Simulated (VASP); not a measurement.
# SiC in VASP: single point with PBE

Aim: the single point of SiC with PBE.

Everything below comes from runs of VASP 6.6.1. Logs are shortened: lines on timing, memory, paths and dates and some standing lists are left out, and cuts for length are marked.

**1. The cell of the first run**

The cell holds a slab with vacuum, 4 atoms: a = 3.145 Å, b = 3.145 Å, c = 27.900 Å, α = 90.00°, β = 90.00°, γ = 120.00°.

**2. Single point, PBE**

File INCAR:

```
PREC = Accurate
ENCUT = 520
EDIFF = 1E-7
ISMEAR = 0
SIGMA = 0.01
LREAL = False
LASPH = True
NELM = 80
ALGO = Normal
ISIF = 2
LWAVE = False
LCHARG = False
LDIPOL = True
IDIPOL = 3
DIPOL = 0.5 0.5 0.500
GGA = PE
NBANDS = 16
LUSENCCL = False
```

File KPOINTS:

```
Automatic mesh
0
Gamma
  6 6 1
```

File POSCAR:

```
SiC
1.0
    3.1449245658      0.0000000000      0.0000000000
   -1.5724622829      2.7235845670      0.0000000000
    0.0000000000      0.0000000000     27.9000000000
Si C
2 2
Direct
    0.3333333333      0.6666666667      0.4638105234
    0.6666666667      0.3333333333      0.5361894766
    0.6666666667      0.3333333333      0.4581526115
    0.3333333333      0.6666666667      0.5418473885
```

Potentials or basis: VASP PAW PBE potentials, release 64 (Si, C).

Run with:

```bash
cat potpaw_PBE.64/Si/POTCAR potpaw_PBE.64/C/POTCAR > POTCAR
mpirun -np 1 vasp_std > vasp.out
```

OUTCAR:

```text
PREC = Accurate
   ENCUT = 520
   EDIFF = 1E-7
   ISMEAR = 0
   LREAL = False
   LASPH = True
   NELM = 80
   ISIF = 2
   GGA = PE

 ion  position               nearest neighbor table
   1  0.333  0.667  0.464-   3 1.82   3 1.82   3 1.82   4 2.18   2 2.72   2 2.72   2 2.72
   2  0.667  0.333  0.536-   4 1.82   4 1.82   4 1.82   3 2.18   1 2.72   1 2.72   1 2.72
   3  0.667  0.333  0.458-   1 1.82   1 1.82   1 1.82   2 2.18
   4  0.333  0.667  0.542-   2 1.82   2 1.82   2 1.82   1 2.18

  LATTYP: Found a hexagonal cell.
 ALAT       =     3.1449245658
 C/A-ratio  =     8.8714369506

  Lattice vectors:

 A1 = (   3.1449245658,   0.0000000000,   0.0000000000)
 A2 = (  -1.5724622829,   2.7235845670,   0.0000000000)
 A3 = (   0.0000000000,   0.0000000000,  27.9000000000)

Analysis of symmetry for initial positions (statically):
=====================================================================
 Subroutine PRICEL returns:
 Original cell was already a primitive cell.

 Routine SETGRP: Setting up the symmetry group for a
 hexagonal supercell.

 Subroutine GETGRP returns: Found 12 space group operations
 (whereof 12 operations were pure point group operations)
 out of a pool of 24 trial point group operations.

The static configuration has the point symmetry D_3d.

Analysis of symmetry for dynamics (positions and initial velocities):
=====================================================================
 Subroutine PRICEL returns:
 Original cell was already a primitive cell.

 Routine SETGRP: Setting up the symmetry group for a
 hexagonal supercell.

 Subroutine GETGRP returns: Found 12 space group operations
 (whereof 12 operations were pure point group operations)
 out of a pool of 24 trial point group operations.

The dynamic configuration has the point symmetry D_3d.

 Subroutine INISYM returns: Found 12 space group operations
 (whereof 12 operations are pure point group operations),
 and found     1 'primitive' translations

----------------------------------------------------------------------------------------

                                     Primitive cell

  volume of cell :     238.9766

  direct lattice vectors                    reciprocal lattice vectors
     3.144924566  0.000000000  0.000000000     0.317972651  0.183581595 -0.000000000
    -1.572462283  2.723584567  0.000000000     0.000000000  0.367163191  0.000000000
     0.000000000  0.000000000 27.900000000     0.000000000 -0.000000000  0.035842294

  length of vectors
     3.144924566  3.144924566 27.900000000     0.367163191  0.367163191  0.035842294

  position of ions in fractional coordinates (direct lattice)
     0.333333333  0.666666667  0.463810523
     0.666666667  0.333333333  0.536189477
     0.666666667  0.333333333  0.458152611
     0.333333333  0.666666667  0.541847389

  ion indices of the primitive-cell ions
   primitive index   ion index
                 1           1
                 2           2
                 3           3
                 4           4

----------------------------------------------------------------------------------------

 KPOINTS: Automatic mesh

Automatic generation of k-mesh.
 Grid dimensions read from file:
 generate k-points for:    6    6    1

 Generating k-lattice:

  Cartesian coordinates                     Fractional coordinates (reciprocal lattice)
     0.052995442  0.030596933 -0.000000000     0.166666667  0.000000000  0.000000000
     0.000000000  0.061193865  0.000000000     0.000000000  0.166666667  0.000000000
     0.000000000 -0.000000000  0.035842294     0.000000000  0.000000000  1.000000000

  Length of vectors
     0.061193865  0.061193865  0.035842294

  Shift w.r.t. Gamma in fractional coordinates (k-lattice)
     0.000000000  0.000000000  0.000000000

 Subroutine IBZKPT returns following result:
 ===========================================

 Found      7 irreducible k-points:

 Following reciprocal coordinates:
            Coordinates               Weight
  0.000000  0.000000  0.000000      1.000000
  0.166667  0.000000  0.000000      6.000000
  0.333333  0.000000  0.000000      6.000000
  0.500000  0.000000  0.000000      3.000000
  0.166667  0.166667  0.000000      6.000000
  0.333333  0.166667  0.000000     12.000000
  0.333333  0.333333  0.000000      2.000000
   k-points           NKPTS =      7   k-points in BZ     NKDIM =      7   number of bands    NBANDS=     16
   number of dos      NEDOS =    301   number of ions     NIONS =      4
   total plane-waves  NPLWV = 120960
   dimension x,y,z NGX =    24 NGY =   24 NGZ =  210
   dimension x,y,z NGXF=    48 NGYF=   48 NGZF=  420
   ions per type =               2   2
   NGX,Y,Z   is equivalent  to a cutoff of  12.69, 12.69, 12.51 a.u.
   NGXF,Y,Z  is equivalent  to a cutoff of  25.37, 25.37, 25.03 a.u.
 SYSTEM =  unknown system
   PREC   = accura    normal or accurate (medium, high low for compatibility)
   ISTART =      0    job   : 0-new  1-cont  2-samecut
   ICHARG =      2    charge: 1-file 2-atom 10-const
   ISPIN  =      1    spin polarized calculation?
   LNONCOLLINEAR =      F non collinear calculations
   LSORBIT =      F    spin-orbit coupling
   LASPH  =      T    aspherical Exc in radial PAW
   ENCUT  =  520.0 eV  38.22 Ry    6.18 a.u.   5.85  5.85 51.88*2*pi/ulx,y,z
   NELM   =     80;   NELMIN=  2; NELMDL= -5     # of ELM steps
   EDIFF  = 0.1E-06   stopping-criterion for ELM
   LREAL  =      F    real-space projection
   EDIFFG = 0.1E-05   stopping-criterion for IOM
   NSW    =      0    number of steps for IOM
   IBRION =     -1    ionic relax: 0-MD 1-quasi-New 2-CG
   NFREE  =      0    steps in history (QN), initial steepest desc. (CG)
   ISIF   =      2    stress and relaxation
   ISYM   =      2    0-nonsym 1-usesym 2-fastsym
   POTIM  = 0.5000    time-step for ionic-motion
   TEBEG  =    0.0;   TEEND  =   0.0 temperature during run
   PSTRESS=    0.0 pullay stress
   NELECT =      16.0000    total number of electrons
   NUPDOWN=      -1.0000    fix difference up-down
   EMIN   =  10.00;   EMAX   =-10.00  energy-range for DOS
   EFERMI =   0.00;   METHOD = LEGACY
   ISMEAR =     0;   SIGMA  =   0.01  broadening in eV -4-tet -1-fermi 0-gaus
   EFERMI_NEDOS =   21; number of points for ismear=-14 and -15
   IALGO  =     38    algorithm
   IMIX   =      4    mixing-type and parameters
     AMIX     =   0.40;   BMIX     =  1.00
     AMIX_MAG =   1.60;   BMIX_MAG =  1.00
  volume/ion in A,a.u.               =      59.74       403.17
  Fermi-wavevector in a.u.,A,eV,Ry     =   0.664757  1.256209  6.012444  0.441902
  Thomas-Fermi vector in A             =   1.738543
   LORBIT       =      0    0 simple, 1 ext, 2 COOP (PROOUT), +10 PAW based schemes
   GGA     = PE    functional components
   LHFCALC =     F    Hartree Fock is set to
   AEXX    =    0.0000 exact exchange contribution
   IVDW    =     0    specifies the selected vdW correction
   LEPSILON=     F    determine dielectric tensor
   LRPA    =     F    only Hartree local field effects (RPA)
 non-spin polarized calculation
 Gauss-broadening in eV      SIGMA  =   0.01
  energy-cutoff  :      520.00
  volume of cell :      238.98
 maximum number of plane-waves:      6462
 NGX is ok and might be reduce to    24
   NGX = 11   NGY = 11   NGZ =103

 dipolmoment           0.000000      0.000000      0.000000 electrons x Angstroem

 number of electron      16.0000001 magnetization

 dipolmoment           0.000000      0.000000     -0.000000 electrons x Angstroem

 Free energy of the ion-electron system (eV)
  ---------------------------------------------------
  ext. energy  EPLUGINS =         0.00000000
  ---------------------------------------------------
  free energy    TOTEN  =       -28.32040385 eV

  energy without entropy =      -28.32040385  energy(sigma->0) =      -28.32040385

 E-fermi :  -2.9193     XC(G=0):  -2.4719

 val. band max:       -2.9781548584   @ k =   0.1667   0.1667   0.0000
 cond. band min:      -1.1321576522   @ k =   0.5000   0.0000   0.0000
 fundamental gap:      1.8459972061
 Fermi energy:        -2.9192928882

 k-point     1 :       0.0000    0.0000    0.0000
  band No.  band energies     occupation
      1     -18.6638      2.00000
      2     -15.5730      2.00000
      3      -8.6267      2.00000
      4      -5.3173      2.00000
      5      -5.3173      2.00000
      6      -4.1028      2.00000
[... 8 lines left out ...]
     15       2.8956      0.00000
     16       2.9034      0.00000

 k-point     2 :       0.1667    0.0000    0.0000
  band No.  band energies     occupation
      1     -18.2079      2.00000
      2     -15.1713      2.00000
      3      -8.1967      2.00000
      4      -7.5093      2.00000
      5      -5.9111      2.00000
      6      -5.5953      2.00000
[... 8 lines left out ...]
     15       3.6476      0.00000
     16       3.9535      0.00000

 k-point     3 :       0.3333    0.0000    0.0000
  band No.  band energies     occupation
      1     -16.9072      2.00000
      2     -14.1605      2.00000
      3     -10.5430      2.00000
      4      -8.3280      2.00000
      5      -6.9262      2.00000
      6      -6.7623      2.00000
[... 8 lines left out ...]
     15       4.8994      0.00000
     16       5.2751      0.00000

 k-point     4 :       0.5000    0.0000    0.0000
  band No.  band energies     occupation
      1     -15.5280      2.00000
      2     -14.0572      2.00000
      3     -11.4822      2.00000
      4     -10.1653      2.00000
      5      -7.1005      2.00000
      6      -5.6934      2.00000
[... 8 lines left out ...]
     15       6.4260      0.00000
     16       6.6331      0.00000

 k-point     5 :       0.1667    0.1667    0.0000
  band No.  band energies     occupation
      1     -17.3242      2.00000
      2     -14.4442      2.00000
      3      -9.4270      2.00000
      4      -7.7905      2.00000
      5      -7.4338      2.00000
      6      -6.7001      2.00000
[... 8 lines left out ...]
     15       4.4917      0.00000
     16       4.5383      0.00000

 k-point     6 :       0.3333    0.1667    0.0000
  band No.  band energies     occupation
      1     -15.7578      2.00000
      2     -13.7774      2.00000
      3     -11.1393      2.00000
      4      -9.5010      2.00000
      5      -8.4415      2.00000
      6      -6.4696      2.00000
[... 8 lines left out ...]
     15       6.0485      0.00000
     16       6.2719      0.00000

 k-point     7 :       0.3333    0.3333    0.0000
  band No.  band energies     occupation
      1     -14.3787      2.00000
      2     -14.3787      2.00000
      3     -10.1757      2.00000
      4     -10.1757      2.00000
      5     -10.0689      2.00000
      6      -7.7606      2.00000
[... 8 lines left out ...]
     15       6.0163      0.00000
     16       8.2384      0.00000

------------------------ aborting loop because EDIFF is reached ----------------------------------------

 vacuum level on the upper side and lower side of the slab       (xc-potential included)        -0.019        -0.019

  FORCE on cell =-STRESS in cart. coord.  units (eV):
  Direction    XX          YY          ZZ          XY          YZ          ZX
  --------------------------------------------------------------------------------------
  -------------------------------------------------------------------------------------
  Total        0.7631560      0.7631560      0.0829453     -0.0000000      0.0000000     -0.0000000
  in kB        5.1164481      5.1164481      0.5560923     -0.0000000      0.0000000     -0.0000000
  external PRESSURE =       3.5963295 kB  Pullay stress =       0.0000000 kB

 VOLUME and BASIS-vectors are now :
 -----------------------------------------------------------------------------
  energy-cutoff  :      520.00
  volume of cell :      238.98
      direct lattice vectors                 reciprocal lattice vectors
     3.144924566  0.000000000  0.000000000     0.317972651  0.183581595 -0.000000000
    -1.572462283  2.723584567  0.000000000     0.000000000  0.367163191  0.000000000
     0.000000000  0.000000000 27.900000000     0.000000000 -0.000000000  0.035842294

 POSITION                                       TOTAL-FORCE (eV/Angst)
 -----------------------------------------------------------------------------------
     -0.00000      1.81572     12.94031        -0.000000      0.000000     -0.032179
      1.57246      0.90786     14.95969         0.000000     -0.000000      0.032179
      1.57246      0.90786     12.78246         0.000000     -0.000000     -0.013266
     -0.00000      1.81572     15.11754        -0.000000      0.000000      0.013266
 -----------------------------------------------------------------------------------
    total drift:                               -0.000000     -0.000000      0.000000

  FREE ENERGIE OF THE ION-ELECTRON SYSTEM (eV)
  ---------------------------------------------------
  free  energy   TOTEN  =       -28.3204038548 eV

  energy  without entropy=      -28.3204038548  energy(sigma->0) =      -28.32040385

 vacuum level on the upper side and lower side of the slab         2.354         2.354
```

It took 29 s on 1 × NVIDIA H100 80GB with 1 thread of Intel Xeon Platinum 8481C at 2.70GHz (Sapphire Rapids), shared host; peak memory 1.2 GiB.

What came out:

| Property | Result |
| --- | --- |
| Free energy | -28.3204 eV |
| Largest force | 0.032 eV/Å |
| Band gap on the k mesh | 1.85 eV (least direct gap 2.91 eV) |

Forces in eV/Å, atoms in the order of the input:
```
Si   0.000  0.000 -0.032
Si   0.000  0.000  0.032
C    0.000  0.000 -0.013
C    0.000  0.000  0.013
```

Levels at points of the mesh, in eV from the valence-band top:
| k point | band 6 | band 7 | band 8 | band 9 | band 10 | band 11 |
| --- | --- | --- | --- | --- | --- | --- |
| (0.00, 0.00, 0.00) | -1.12 | -1.12 | -1.12 | 4.20 | 4.25 | 5.22 |
| (0.50, 0.00, 0.00) | -2.72 | -2.33 | -1.06 | 1.85 | 4.61 | 4.63 |
